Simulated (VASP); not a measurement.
These are PBEsol GGA, VASP's PBE PAW potentials (set 64) (plane waves; VASP) values and carry that method's errors.

The input files of a VASP run:

**INCAR**
```
SYSTEM = KNbO3
PREC = Accurate; ENCUT = 400; LREAL = .FALSE.
LASPH = .TRUE.
EDIFF = 1E-6; NELM = 100; ALGO = Normal
LMAXMIX = 4
ISMEAR = -1; SIGMA = 0.05
GGA = PS
ISIF = 2
LWAVE = .FALSE.; LCHARG = .FALSE.
```

KPOINTS:
```
kpoints
0
Gamma
 7 7 7
0 0 0
```

**POSCAR**
```
KNbO3
3.9311580
  1.0000000000   0.0000000000   0.0000000000
  0.0000000000   1.0000000000   0.0000000000
  0.0000000000   0.0000000000   1.0000000000
K Nb O
1 1 3
Cart
  0.0000000000   0.0000000000   0.0000000000
  0.5000000000   0.5000000000   0.5000000000
  0.5000000000   0.0000000000   0.5000000000
  0.0000000000   0.5000000000   0.5000000000
  0.5000000000   0.5000000000   0.0000000000
```

POTCAR, in this order: K_sv Nb_sv O (PBE.64 set). Program: vasp_std.

What VASP printed:

File OSZICAR:
```
       N       E                     dE             d eps       ncg     rms          rms(c)
DAV:   1     0.342174928387E+03    0.34217E+03   -0.20152E+04   960   0.141E+03
DAV:   2    -0.270934021374E+02   -0.36927E+03   -0.36193E+03  1256   0.483E+02
DAV:   3    -0.481721989655E+02   -0.21079E+02   -0.21042E+02  1576   0.104E+02
DAV:   4    -0.489903302439E+02   -0.81813E+00   -0.81768E+00  1512   0.169E+01
DAV:   5    -0.490055475475E+02   -0.15217E-01   -0.15217E-01  1408   0.194E+00    0.197E+01
DAV:   6    -0.407822906199E+02    0.82233E+01   -0.45746E+01  1400   0.489E+01    0.881E+00
DAV:   7    -0.406972473943E+02    0.85043E-01   -0.34345E+00  1360   0.123E+01    0.484E+00
DAV:   8    -0.406764586166E+02    0.20789E-01   -0.42402E-01  1672   0.491E+00    0.902E-01
DAV:   9    -0.406753509825E+02    0.11076E-02   -0.21903E-02  1448   0.129E+00    0.502E-01
DAV:  10    -0.406759320176E+02   -0.58104E-03   -0.63584E-03  1384   0.663E-01    0.633E-02
DAV:  11    -0.406759173428E+02    0.14675E-04   -0.42364E-04  1472   0.170E-01    0.357E-02
DAV:  12    -0.406759391225E+02   -0.21780E-04   -0.46200E-05  1576   0.533E-02    0.100E-02
DAV:  13    -0.406759401210E+02   -0.99852E-06   -0.29960E-06  1248   0.134E-02
   1 F= -.40675940E+02 E0= -.40675940E+02  d E =-.117851E-07
```

OUTCAR:
```
------------------------ aborting loop because EDIFF is reached ----------------------------------------
  FORCE on cell =-STRESS in cart. coord.  units (eV):
  Direction    XX          YY          ZZ          XY          YZ          ZX
  --------------------------------------------------------------------------------------
  Total        1.3535089      1.3535089      1.3535089     -0.0000000     -0.0000000     -0.0000000
  in kB       35.6952324     35.6952324     35.6952324     -0.0000000     -0.0000000     -0.0000000
  external PRESSURE =      35.6952324 kB  Pullay stress =       0.0000000 kB
  volume of cell :       60.75
      direct lattice vectors                 reciprocal lattice vectors
     3.931158000  0.000000000  0.000000000     0.254377972  0.000000000  0.000000000
     0.000000000  3.931158000  0.000000000     0.000000000  0.254377972  0.000000000
     0.000000000  0.000000000  3.931158000     0.000000000  0.000000000  0.254377972
 POSITION                                       TOTAL-FORCE (eV/Angst)
 -----------------------------------------------------------------------------------
      0.00000      0.00000      0.00000         0.000000      0.000000      0.000000
      1.96558      1.96558      1.96558         0.000000      0.000000      0.000000
      1.96558      0.00000      1.96558         0.000000      0.000000      0.000000
      0.00000      1.96558      1.96558         0.000000      0.000000      0.000000
      1.96558      1.96558      0.00000         0.000000      0.000000      0.000000
 -----------------------------------------------------------------------------------
    total drift:                                0.000000      0.000000      0.000000
  FREE ENERGIE OF THE ION-ELECTRON SYSTEM (eV)
  ---------------------------------------------------
  free  energy   TOTEN  =       -40.6759401210 eV

  energy  without entropy=      -40.6759401092  energy(sigma->0) =      -40.67594012
```
(Selected blocks of OUTCAR.)

File OUTCAR:
```
 val. band max:        3.5725010633   @ k =   0.4286   0.4286   0.4286

 cond. band min:       5.2301076432   @ k =   0.0000   0.0000   0.0000


 Fermi energy:         4.4403178358

 k-point     1 :       0.0000    0.0000    0.0000
  band No.  band energies     occupation
      1     -50.9130      2.00000
      2     -27.0874      2.00000
      3     -27.0874      2.00000
      4     -27.0874      2.00000
      5     -23.4407      2.00000
      6     -13.6300      2.00000
      7     -13.2006      2.00000
      8     -13.2006      2.00000
      9      -7.0752      2.00000
     10      -7.0752      2.00000
     11      -7.0752      2.00000
     12       1.4088      2.00000
     13       1.4088      2.00000
     14       1.4088      2.00000
     15       2.4616      2.00000
     16       2.4616      2.00000
     17       2.4616      2.00000
     18       2.9913      2.00000
     19       2.9913      2.00000
     20       2.9913      2.00000
     21       5.2301      0.00000
     22       5.2301      0.00000
     23       5.2301      0.00000
     24      10.4645      0.00000

 k-point     2 :       0.1429    0.0000    0.0000
  band No.  band energies     occupation
      1     -50.9124      2.00000
      2     -27.1221      2.00000
      3     -27.0860      2.00000
      4     -27.0860      2.00000
      5     -23.4330      2.00000
      6     -13.5885      2.00000
      7     -13.1937      2.00000
      8     -13.0480      2.00000
      9      -7.0671      2.00000
     10      -7.0671      2.00000
     11      -7.0412      2.00000
     12       0.9291      2.00000
     13       1.3506      2.00000
     14       1.3506      2.00000
     15       2.1395      2.00000
     16       2.1395      2.00000
     17       2.3607      2.00000
     18       2.3912      2.00000
     19       2.8992      2.00000
     20       2.8992      2.00000
     21       5.2565      0.00000
     22       5.8884      0.00000
     23       5.8884      0.00000
     24       9.8792      0.00000
...
```

At this cut-off the stress carries a Pulay error, which pulls relaxed volumes low.

The structure is a typed KNbO3 crystal (Pm-3m). The cell was not relaxed at this level. The run is one of a series of settings (GGA = PS against the base run), some of them coarse on purpose.
